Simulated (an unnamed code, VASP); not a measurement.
# Cross-check of PtSe2 between VASP and the unnamed code, part 2 of 2

One calculation is typed for both programs; each brings its own data sets. How far apart do they land? Of the first pair: The structure shown is the start of the unnamed-code relaxation below; VASP solves that cell, so the two are compared at the walk's first step.

VASP 6.6.1 and the unnamed code.

So far: The structure; the unnamed code: relaxation, r2SCAN with D3(BJ); VASP: single point, r2SCAN with D3(BJ), start cell, pair 1.

### 3. VASP: single point, r2SCAN with D3(BJ), start cell, pair 1 (continued)

Level of this step: r2SCAN with D3(BJ); plane waves and PAW (Se, Pt) (VASP).

Numbers of over 12 decimals in the logs are rounded to 6 here.

OUTCAR, selected parts (step 3):

```text
ion  position               nearest neighbor table
   1  0.333  0.667  0.000-   3 2.57   3 2.57   3 2.57
   2  0.667  0.333  0.512-   3 2.57   3 2.57   3 2.57
   3  0.000  0.000  0.256-   2 2.57   1 2.57   1 2.57   2 2.57   2 2.57   1 2.57

  LATTYP: Found a hexagonal cell.
 ALAT       =     3.8300000000
 C/A-ratio  =     1.3263707572

 Subroutine GETGRP returns: Found 12 space group operations
 (whereof  6 operations were pure point group operations)

The static configuration has the point symmetry C_3v.
 The point group associated with its full space group is D_3d.

 Found     50 irreducible k-points:

   k-points           NKPTS =     50   k-points in BZ     NKDIM =     50   number of bands    NBANDS=     17

   dimension x,y,z NGX =    28 NGY =   28 NGZ =   36
   dimension x,y,z NGXF=    56 NGYF=   56 NGZF=   72

   ENCUT  =  440.0 eV  32.34 Ry    5.69 a.u.   6.55  6.55  8.69*2*pi/ulx,y,z

   NELECT =      22.0000    total number of electrons

 k-points in reciprocal lattice and weights: Automatic mesh
   0.00000000  0.00000000  0.00000000       0.003
   0.12500000 -0.00000000  0.00000000       0.016
   0.25000000 -0.00000000  0.00000000       0.016
   0.37500000 -0.00000000  0.00000000       0.016
   0.50000000 -0.00000000  0.00000000       0.008
   0.12500000  0.12500000  0.00000000       0.016
   0.25000000  0.12500000  0.00000000       0.031
   0.37500000  0.12500000  0.00000000       0.031
   0.25000000  0.25000000  0.00000000       0.016
[...]
0.25000000  0.25000000  0.50000000       0.016
   0.37500000  0.25000000  0.50000000       0.016

 average (electrostatic) potential at core
       1 -57.9629       2 -57.9629       3 -74.7991

 E-fermi :   5.6029

 k-point     1 :       0.0000    0.0000    0.0000
  band No.  band energies     occupation
    ...
      6       1.6867      2.00000
      7       1.6867      2.00000
      8       2.9594      2.00000
      9       4.3956      2.00000
     10       4.3956      2.00000
     11       5.9615      0.00000
     12       6.7529      0.00000
     13       6.7529      0.00000
     14       9.5774      0.00000
     15       9.6881      0.00000
    ...

 k-point     2 :       0.1250   -0.0000    0.0000
  band No.  band energies     occupation
    ...
      7       1.5759      2.00000
      8       2.6276      2.00000
      9       3.8819      2.00000
     10       4.2059      2.00000
     11       5.3079      2.00000
     12       6.8548      0.00000
     13       6.8750      0.00000
     14      10.4681      0.00000
     15      10.5358      0.00000
     16      12.7262      0.00000
    ...

 k-point     3 :       0.2500   -0.0000    0.0000
  band No.  band energies     occupation
    ...
      7       1.4100      2.00000
      8       2.1359      2.00000
      9       3.3680      2.00000
     10       3.6266      2.00000
     11       4.1931      2.00000
     12       6.8465      0.00000
     13       7.1895      0.00000
     14      10.6227      0.00000
     15      11.9563      0.00000
     16      13.5271      0.00000
    ...

 Edisp (eV)   -0.63220

  Total      -2.99563    -2.99563    -1.68011    -0.00000    -0.00000     0.00000
  in kB     -74.37161   -74.37159   -41.71151    -0.00000    -0.00000     0.00000
  external pressure =      -63.48 kB  Pullay stress =        0.00 kB

  energy-cutoff  :      440.00
  volume of cell :       64.53
      direct lattice vectors                 reciprocal lattice vectors
     3.830000000  0.000000000  0.000000000     0.261096606  0.150744209  0.000000000
    -1.915000000  3.316877000  0.000000000     0.000000000  0.301488418  0.000000000
     0.000000000  0.000000000  5.080000000     0.000000000  0.000000000  0.196850394

 POSITION                                       TOTAL-FORCE (eV/Angst)
 -----------------------------------------------------------------------------------
     -0.00000      2.21125      0.00000        -0.000000      0.000000      0.564181
      1.91500      1.10563      2.60000         0.000000     -0.000000     -0.564181
      0.00000      0.00000      1.30000         0.000000     -0.000000      0.000000
 -----------------------------------------------------------------------------------
    total drift:                                0.000000     -0.000320      0.000010

  FREE ENERGIE OF THE ION-ELECTRON SYSTEM (eV)
  ---------------------------------------------------
  free  energy   TOTEN  =       -82.0327507647 eV

  energy  without entropy=      -82.0325815871  energy(sigma->0) =      -82.03266618

 total charge
# of ion       s       p       d       tot
------------------------------------------
    1        1.486   2.241   0.057   3.784
    2        1.486   2.241   0.057   3.784
    3        0.641   0.618   7.954   9.213
--------------------------------------------------
tot          3.614   5.100   8.067  16.781

[... 3 further parts left out ...]
```

The k-mesh is coarse for a metal.

The run ends at a pressure of -6.35 GPa, with forces up to 0.56 eV/Å.

### 4. Differences

Known differences besides the potentials themselves: VASP keeps PBE cores, the unnamed code makes them for the functional; fixed occupations in the unnamed code, narrow Gaussian smearing in VASP; the data sets hold 50 valence electrons in the unnamed code (on its default PAW (the set named soft_2) files) and 22 in VASP; the cutoff is 500 eV in the unnamed code and 440 eV in VASP. Total energies have different zeros and are not compared.

Forces (eV/Å; atoms numbered as in POSCAR):

```tsv
atom	unnamed code x, y, z	VASP x, y, z
Se1	0.000, 0.000, 0.594	0.000, 0.000, 0.564
Se2	0.000, 0.000, -0.594	0.000, 0.000, -0.564
Pt3	0.000, 0.000, 0.000	0.000, 0.000, 0.000
```

The forces differ by 14 meV/Å r.m.s., which is 5.2 % of the r.m.s. force of 0.266 eV/Å (both taken over all components).

### 5. The unnamed code: relaxation, r2SCAN with D3(BJ)

This run makes the geometry at which the two programs are then compared. The cell compared in this pair holds 63.06 Å³, against 64.53 Å³ for the pair before.

The structure compared here is the end of the unnamed-code relaxation.

This is the run of step 2 again, met here at its other cell.

### 6. VASP: single point, r2SCAN with D3(BJ), cell relaxed in part, pair 2

The same cell, functional and mesh now go to VASP, with its own data sets.

File INCAR:

```
SYSTEM = PtSe2
PREC = Accurate
ENCUT = 550
EDIFF = 1E-06
NELM = 120
ISMEAR = 0
SIGMA = 0.01
LREAL = .FALSE.
ALGO = Normal
METAGGA = R2SCAN
IVDW = 12
VDW_S6 = 1
VDW_S8 = 0.78981345
VDW_A1 = 0.49484001
VDW_A2 = 5.73083694
LASPH = .TRUE.
NBANDS = 17
LORBIT = 11
LWAVE = .FALSE.
LCHARG = .FALSE.
ISIF = 2
GGA_COMPAT = .FALSE.
LMIXTAU = .TRUE.
KPAR = 2
```

File POSCAR:

```
PtSe2
1.0
    3.8300000000      0.0000000000      0.0000000000
   -1.9150000000      3.3168772965      0.0000000000
    0.0000000000      0.0000000000      4.9639930374
Se Pt
2 1
Direct
    0.3333333333      0.6666666667      0.0054878523
    0.6666666667      0.3333333333      0.5063231713
    0.0000000000      0.0000000000      0.2559055118
```

File KPOINTS:

```
Automatic mesh
0
Gamma
8 8 6
0 0 0
```

Potentials, in the order of the species: Se and Pt (PBE family, release 64).

Started as:

```sh
$ mpirun -np 2 vasp_std
```

Log:

```text
[banner, memory and clock lines left out]
running    2 mpi-ranks, on    1 nodes
[...]
[... a notice as in an earlier step ...]

 LDA part: xc-table for (None), standard interpolation
 POSCAR, INCAR and KPOINTS ok, starting setup
[...]
entering main loop
       N       E                     dE             d eps       ncg     rms          rms(c)
DAV:   1     0.419518115022E+02    0.41952E+02   -0.10865E+04  1700   0.123E+03
DAV:   2    -0.825720982863E+02   -0.12452E+03   -0.12120E+03  2163   0.222E+02
DAV:   3    -0.875669288144E+02   -0.49948E+01   -0.49629E+01  2029   0.460E+01
DAV:   4    -0.876027328913E+02   -0.35804E-01   -0.35791E-01  2223   0.422E+00
[...]
DAV:  14    -0.814205019340E+02   -0.37942E-04   -0.42396E-05  2068   0.471E-02    0.577E-03
DAV:  15    -0.814205077457E+02   -0.58117E-05   -0.46603E-06  1795   0.234E-02    0.178E-03
DAV:  16    -0.814205077682E+02   -0.22579E-07   -0.91302E-07  1355   0.826E-03
   1 F= -.82067892E+02 E0= -.82067805E+02  d E =-.173540E-03
```

OUTCAR, selected parts (step 6):

```text
 Edisp (eV)   -0.64738

  Total      -1.81846    -1.81846    -0.05545     0.00000    -0.00000     0.00000
  in kB     -46.20136   -46.20136    -1.40890     0.00000    -0.00000     0.00000
  external pressure =      -31.27 kB  Pullay stress =        0.00 kB

 POSITION                                       TOTAL-FORCE (eV/Angst)
 -----------------------------------------------------------------------------------
     -0.00000      2.21125      0.02724         0.000000     -0.000000     -0.040742
      1.91500      1.10563      2.51338        -0.000000      0.000000      0.040742
      0.00000      0.00000      1.27031        -0.000000      0.000000     -0.000000
 -----------------------------------------------------------------------------------
    total drift:                                0.000000      0.000000     -0.000001

  FREE ENERGIE OF THE ION-ELECTRON SYSTEM (eV)
  ---------------------------------------------------
  free  energy   TOTEN  =       -82.0678921688 eV

  energy  without entropy=      -82.0677186290  energy(sigma->0) =      -82.06780540

[... 1 part as in an earlier step ...]

[... 2 further parts left out ...]
[key lines of the parts left out:]
E-fermi :   5.9576
```

The run ends at a pressure of -3.13 GPa, with forces up to 0.041 eV/Å.

### 7. Differences

What differs besides the data sets and the points named for the pairs above, as far as they apply: the data sets hold 50 valence electrons in the unnamed code (on its default PAW (the set named soft_2) files) and 22 in VASP; the cutoff is 500 eV in the unnamed code and 550 eV in VASP; the unnamed code's pressure holds a Pulay correction, VASP's none. Total energies have different zeros and are not compared.

Both answers:

```tsv
quantity	unnamed code	VASP	difference
pressure (GPa)	-3.15	-3.13	-0.02
```

The largest component of a force difference here is 39 meV/Å.

### 8. Summary of results

- r.m.s. force difference (single point, r2SCAN with D3(BJ), start cell, pair 1): 5.2 % of the r.m.s. force
- r.m.s. force difference (single point, r2SCAN with D3(BJ), cell relaxed in part, pair 2): 19 meV/Å

What this shows: The r.m.s. force difference is 5.2 % of the r.m.s. force (single point, r2SCAN with D3(BJ), start cell, pair 1), beyond the 3 % picked in this series as the mark of a large difference. The data sets hold unlike numbers of valence electrons (50 in the unnamed code and 22 in VASP), so part of the differences may come from the potentials. What causes the difference of the single point, r2SCAN with D3(BJ), start cell, pair 1 pair stays open here. What causes the difference of the single point, r2SCAN with D3(BJ), cell relaxed in part, pair 2 pair stays open here. How closely two codes agree says nothing of how well the functional describes the real material.

[Lines on the potential files, build, host, timing and source positions are cut from VASP's logs without a mark.]

[Logs are printed without paths, hosts, clocks, repeated set-up lines and the standing remarks that a program may print on its own settings, such as how far it seeks lower states.]

[Hosts, paths, dates, database ids (printed as entryN), source tags and the programs' standing remarks are cut or masked in the printed files.]

[VASP runs that did not converge can be left out without a line of their own.]
